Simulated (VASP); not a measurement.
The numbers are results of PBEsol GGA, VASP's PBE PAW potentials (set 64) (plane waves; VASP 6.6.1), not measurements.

VASP ran on this input.

### INCAR
```
SYSTEM  =  ZnInGaO4
PREC  =  Accurate; ENCUT  =  400; LREAL  =  F
LASPH  =  T
EDIFF  =  1E-6; NELM  =  100; ALGO  =  Normal
LMAXMIX  =  4
ISMEAR  =  1; SIGMA  =  0.1
GGA  =  PS
ISIF  =  2
LWAVE  =  F; LCHARG  =  F
```

File KPOINTS:
```
kpoints
0
gamma
  8 8 8
0 0 0
```

POSCAR:
```
ZnInGaO4
1
    1.6157030000     0.9328270000     8.5222830000
   -1.6157030000     0.9328270000     8.5222830000
    0.0000000000    -1.8656530000     8.5222830000
In Ga Zn O
1 1 1 4
Direct
  0.0000000000   0.0000000000   0.0000000000
  0.7829000000   0.7829000000   0.7829000000
  0.2171000000   0.2171000000   0.2171000000
  0.8718000000   0.8718000000   0.8718000000
  0.1282000000   0.1282000000   0.1282000000
  0.7072000000   0.7072000000   0.7072000000
  0.2928000000   0.2928000000   0.2928000000
```

POTCAR, in this order: In_d Ga_d Zn O (PBE.64 set). Program: vasp_std.

At this cut-off the stress carries a Pulay error, which pulls relaxed volumes low. Gaps are read on the run's mesh, which can miss a band edge. Unless said otherwise, spin-orbit coupling is left out, though it shifts the bands of the heavy elements here.

Q: Predict the energy per atom (σ→0), pressure, largest force, band gap (on the k-mesh).

A: 
```
Quantity                                                    Result
------------------------  ----------------------------------------
energy per atom (σ→0)                               -5.704 eV/atom
band gap (on the k-mesh)  none (metal, semimetal or under 0.01 eV)
pressure                                                 84.2 kbar
largest force                                           2.254 eV/Å
```

File OSZICAR:
```
...
DAV:  10    -0.399301752242E+02    0.77877E-03   -0.17923E-02  6387   0.109E+00    0.169E-01
DAV:  11    -0.399301887087E+02   -0.13485E-04   -0.41921E-03  6828   0.482E-01    0.822E-02
DAV:  12    -0.399302503341E+02   -0.61625E-04   -0.47927E-04  6389   0.199E-01    0.383E-02
DAV:  13    -0.399302992201E+02   -0.48886E-04   -0.11362E-04  5591   0.842E-02    0.195E-02
DAV:  14    -0.399302946681E+02    0.45520E-05   -0.25780E-05  8040   0.749E-02    0.944E-03
DAV:  15    -0.399302960722E+02   -0.14041E-05   -0.53829E-06  5747   0.347E-02    0.264E-03
DAV:  16    -0.399302961203E+02   -0.48112E-07   -0.93940E-07  3280   0.849E-03
   1 F= -.39930296E+02 E0= -.39930154E+02  d E =-.426006E-03
```

The structure was generated: ZnInGaO4 was put into an ordered model structure, which need not be its known phase. The cell was not relaxed at this level. The run is one of a series of settings (SIGMA = 0.1, KPOINTS 8×8×8 Γ-centred mesh against the base run), some of them coarse on purpose.
